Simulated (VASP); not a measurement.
Method: LDA (Ceperley-Alder, Perdew-Zunger), VASP's LDA PAW potentials (set 64) (plane waves; VASP).

VASP input:

POSCAR:
```
Cu
1.0
  2.4771256845   0.0000000000   0.0000000000
 -1.2385628423   2.1452537938   0.0000000000
  0.0000000000   0.0000000000   4.1020251890
Cu
2
direct
  0.3333330000   0.6666670000   0.2500000000
  0.6666670000   0.3333330000   0.7500000000
```

**INCAR**
```
ALGO = Normal
EDIFF = 1E-7
ENCUT = 400
ICHARG = 11
ISMEAR = 0
LASPH = .TRUE.
LCHARG = .FALSE.
LMAXMIX = 4
LORBIT = 11
LREAL = .FALSE.
LWAVE = .FALSE.
NELM = 100
PREC = Accurate
SIGMA = 0.05
SYSTEM = Cu
```

**KPOINTS**
```
k-points along high-symmetry lines
10
Line-mode
Reciprocal
  0.000000   0.000000   0.000000 ! GAMMA
  0.500000   0.000000   0.000000 ! M

  0.500000   0.000000   0.000000 ! M
  0.333333   0.333333   0.000000 ! K

  0.333333   0.333333   0.000000 ! K
  0.000000   0.000000   0.000000 ! GAMMA

  0.000000   0.000000   0.000000 ! GAMMA
  0.000000   0.000000   0.500000 ! A

  0.000000   0.000000   0.500000 ! A
  0.500000   0.000000   0.500000 ! L

  0.500000   0.000000   0.500000 ! L
  0.333333   0.333333   0.500000 ! H

  0.333333   0.333333   0.500000 ! H
  0.000000   0.000000   0.500000 ! A

  0.500000   0.000000   0.500000 ! L
  0.500000   0.000000   0.000000 ! M

  0.333333   0.333333   0.500000 ! H
  0.333333   0.333333   0.000000 ! K
```

POTCAR, in this order: Cu (LDA.64 set). Program: vasp_std. Read from the step before: CHGCAR.

The run wrote:

File OUTCAR:
```
 ion  position               nearest neighbor table
   1  0.333  0.667  0.250-   2 2.50   2 2.50   2 2.50   2 2.50   2 2.50   2 2.50
   2  0.667  0.333  0.750-   1 2.50   1 2.50   1 2.50   1 2.50   1 2.50   1 2.50
  LATTYP: Found a hexagonal cell.
 ALAT       =     2.4771256845
 C/A-ratio  =     1.6559616715
 Subroutine PRICEL returns:
 Original cell was already a primitive cell.
 Subroutine GETGRP returns: Found 24 space group operations
The static configuration has the point symmetry D_3d.
 The point group associated with its full space group is D_6h.
The dynamic configuration has the point symmetry D_3d.
 Subroutine INISYM returns: Found 24 space group operations
   k-points           NKPTS =     90   k-points in BZ     NKDIM =     90   number of bands    NBANDS=     15
   number of dos      NEDOS =    301   number of ions     NIONS =      2
   total plane-waves  NPLWV =   7168
   dimension x,y,z NGX =    16 NGY =   16 NGZ =   28
   dimension x,y,z NGXF=    32 NGYF=   32 NGZF=   56
   ions per type =               2
   PREC   = accura    normal or accurate (medium, high low for compatibility)
   ISTART =      0    job   : 0-new  1-cont  2-samecut
   ICHARG =     11    charge: 1-file 2-atom 10-const
   ISPIN  =      1    spin polarized calculation?
   LNONCOLLINEAR =      F non collinear calculations
   LSORBIT =      F    spin-orbit coupling
   INIWAV =      1    electr: 0-lowe 1-rand  2-diag
   ENCUT  =  400.0 eV  29.40 Ry    5.42 a.u.   4.04  4.04  6.69*2*pi/ulx,y,z
   NELM   =    100;   NELMIN=  2; NELMDL= -5     # of ELM steps
   EDIFF  = 0.1E-06   stopping-criterion for ELM
   LREAL  =      F    real-space projection
   NLSPLINE    = F    spline interpolate recip. space projectors
   LMAXMIX     =    4 max onsite mixed and CHGCAR
   VOSKOWN=      0    Vosko Wilk Nusair interpolation
   EDIFFG = 0.1E-05   stopping-criterion for IOM
   NSW    =      0    number of steps for IOM
   NBLOCK =      1;   KBLOCK =      1    inner block; outer block
   IBRION =     -1    ionic relax: 0-MD 1-quasi-New 2-CG
   NFREE  =      0    steps in history (QN), initial steepest desc. (CG)
   ISIF   =      2    stress and relaxation
   ISYM   =      2    0-nonsym 1-usesym 2-fastsym
   TEIN   =    0.0    initial temperature
   TEBEG  =    0.0;   TEEND  =   0.0 temperature during run
   SMASS  =  -3.00    Nose mass-parameter (am)
   PSTRESS=    0.0 pullay stress
   NELECT =      22.0000    total number of electrons
   EFERMI =   0.00;   METHOD = LEGACY
   ISMEAR =     0;   SIGMA  =   0.05  broadening in eV -4-tet -1-fermi 0-gaus
   IALGO  =     38    algorithm
   LDIAG  =      T    sub-space diagonalisation (order eigenvalues)
   IMIX   =      4    mixing-type and parameters
     AMIX     =   0.40;   BMIX     =  1.00
     AMIX_MAG =   1.60;   BMIX_MAG =  1.00
     AMIN     =   0.10
   GGA     = CA    functional components
   VOSKOWN =     0    Vosko Wilk Nusair interpolation
   LHFCALC =     F    Hartree Fock is set to
   LHFONE  =     F    Hartree Fock one center treatment
   AEXX    =    0.0000 exact exchange contribution
   IVDW    =     0    specifies the selected vdW correction
   LEPSILON=     F    determine dielectric tensor
   LRPA    =     F    only Hartree local field effects (RPA)
  energy-cutoff  :      400.00
  volume of cell :       21.80
      direct lattice vectors                 reciprocal lattice vectors
     2.477125684  0.000000000  0.000000000     0.403693687  0.233072656  0.000000000
    -1.238562842  2.145253794  0.000000000     0.000000000  0.466145312  0.000000000
     0.000000000  0.000000000  4.102025189     0.000000000  0.000000000  0.243782023
 k-point     1 :   0.0000 0.0000 0.0000  plane waves:     379
 k-point     2 :   0.0556 0.0000 0.0000  plane waves:     381
 k-point     3 :   0.1111 0.0000 0.0000  plane waves:     383
 k-point     4 :   0.1667 0.0000 0.0000  plane waves:     391
 k-point     5 :   0.2222 0.0000 0.0000  plane waves:     393
 k-point     6 :   0.2778 0.0000 0.0000  plane waves:     393
 k-point     7 :   0.3333 0.0000 0.0000  plane waves:     391
 k-point     8 :   0.3889 0.0000 0.0000  plane waves:     393
...
```

### OSZICAR
```
       N       E                     dE             d eps       ncg     rms          rms(c)
DAV:   1     0.107189003396E+03    0.10719E+03   -0.94308E+03  2876   0.235E+03
DAV:   2    -0.569000515160E+01   -0.11288E+03   -0.10815E+03  2700   0.303E+02
DAV:   3    -0.947850309292E+01   -0.37885E+01   -0.37733E+01  3365   0.828E+01
DAV:   4    -0.950568088819E+01   -0.27178E-01   -0.27172E-01  3406   0.666E+00
DAV:   5    -0.950612576924E+01   -0.44488E-03   -0.44487E-03  3676   0.728E-01
DAV:   6    -0.950613607229E+01   -0.10303E-04   -0.10302E-04  3673   0.893E-02
DAV:   7    -0.950613638387E+01   -0.31158E-06   -0.31165E-06  3356   0.138E-02
DAV:   8    -0.950613639483E+01   -0.10956E-07   -0.10756E-07  2895   0.244E-03
   1 F= -.95061364E+01 E0= -.95050443E+01  d E =-.218410E-02
```

**OUTCAR**
```
 val. band max:        8.6285874272   @ k =   0.4630   0.0741   0.0000

 cond. band min:       8.8107094318   @ k =   0.0741   0.0741   0.0000



 k-point     1 :       0.0000    0.0000    0.0000
  band No.  band energies     occupation
      1      -1.5898      2.00000
      2       2.7626      2.00000
      3       4.9972      2.00000
      4       5.1203      2.00000
      5       5.1203      2.00000
      6       5.3450      2.00000
      7       5.3450      2.00000
      8       5.7279      2.00000
      9       5.7279      2.00000
     10       6.5343      2.00000
     11       6.5343      2.00000
     12       7.0366      2.00000
     13      12.3281      0.00000
     14      30.6871      0.00000
     15      31.5684      0.00000

 k-point     2 :       0.0556    0.0000    0.0000
  band No.  band energies     occupation
      1      -1.4828      2.00000
      2       2.8279      2.00000
      3       4.9483      2.00000
      4       5.1591      2.00000
      5       5.1618      2.00000
      6       5.3231      2.00000
      7       5.3827      2.00000
      8       5.6792      2.00000
      9       5.7027      2.00000
     10       6.0717      2.00000
     11       6.5439      2.00000
     12       7.6270      2.00000
     13      12.3528      0.00000
     14      29.0690      0.00000
     15      30.3782      0.00000

 k-point     3 :       0.1111    0.0000    0.0000
  band No.  band energies     occupation
      1      -1.1649      2.00000
      2       3.0116      2.00000
      3       4.8383      2.00000
      4       5.2112      2.00000
      5       5.2840      2.00000
      6       5.3000      2.00000
      7       5.3613      2.00000
      8       5.4918      2.00000
      9       5.6341      2.00000
     10       5.7437      2.00000
     11       6.5681      2.00000
     12       8.5119      2.00000
     13      12.4325      0.00000
     14      26.2521      0.00000
     15      28.7493      0.00000

...
```

The density is held fixed in this step, so its total energy and stress have no physical meaning. This copper is a metal: the "val. band max" and "cond. band min" in OUTCAR are only the highest filled and lowest empty levels at the sampled points of the path, and the space between them isn't a band gap. The occupations, too, come from these points alone, so the Fermi level should be taken from the step before, on a regular mesh.

The structure is hexagonal close-packed copper (P6_3/mmc), from a computed database's entry, and not the ordinary face-centred cubic metal, so these bands aren't those of common copper. It was relaxed first.
